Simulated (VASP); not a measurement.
Wanted: the native input for a VASP 6.6.1 run.

```yaml
Task: single point
Functional: PBE
Potentials_or_basis: VASP PAW PBE potentials, release 64 (Os, Hf_pv)
Cutoff: 520 eV
k_mesh: 4 × 3 × 1
Occupations: methfessel-paxton, width 0.15 eV
Spin: no spin polarisation
Dipole_correction: no
Further_INCAR_settings: ALGO = Fast; EDIFF = 1e-06; NBANDS = 36
```

The structure of HfOs lies in POSCAR:

```
HfOs
1.0
    3.3822710000      0.0000000000      0.0000000000
    0.1330420000      4.6227220000      0.0000000000
    0.0000000000      0.0000000000     14.1097480000
Os Hf
3 3
Direct
    0.4704382397      0.7391980309      0.0888752230
    0.5084047841      0.2393472937      0.2365201703
    0.5183277682      0.7199758065      0.3931631522
    1.0001781536      0.2480227018      0.0759425328
    0.0022912361      0.7226696738      0.2391854908
    0.0237615533      0.2196147638      0.3954285364
```

The cell was built by a generator and needn't be a form met in nature.

One way to write it, as run:

INCAR

```
SYSTEM = HfOs
PREC     = Accurate       ! precision mode
ENCUT    = 520            ! plane-wave cutoff, eV
EDIFF    = 1E-6           ! SCF threshold, eV
ISMEAR   = 1              ! smearing method
SIGMA    = 0.15           ! smearing width, eV
LREAL    = .False.        ! projectors in reciprocal space
LASPH    = .True.         ! aspherical terms in the spheres
NELM     = 100            ! most SCF steps
ALGO     = Fast           ! electronic algorithm
ISIF     = 2              ! what is computed and relaxed
LWAVE    = .False.        ! write WAVECAR
LCHARG   = .False.        ! write CHGCAR
GGA      = PE             ! functional
NBANDS   = 36             ! bands
```

KPOINTS

```
regular mesh
0
Gamma
  4 3 1
  0 0 0
```

Potentials or basis: VASP PAW PBE potentials, release 64 (Os, Hf_pv).

The run is started by

```console
$ cat potpaw_PBE.64/Os/POTCAR potpaw_PBE.64/Hf_pv/POTCAR > POTCAR
$ mpirun -np 1 vasp_std > vasp.out
```

It gave:

```json
{"Largest force": "0.775 eV/Å", "Band gap on the k mesh": "none (metal or under the smearing width)"}
```

Caveat: the k mesh is coarse (spacing up to 0.46 Å⁻¹), so the values aren't converged.

Run time: 110 s on 1 thread of Intel(R) Xeon(R) Platinum 8488C (Sapphire Rapids), on a shared host, peak memory 0.33 GiB.
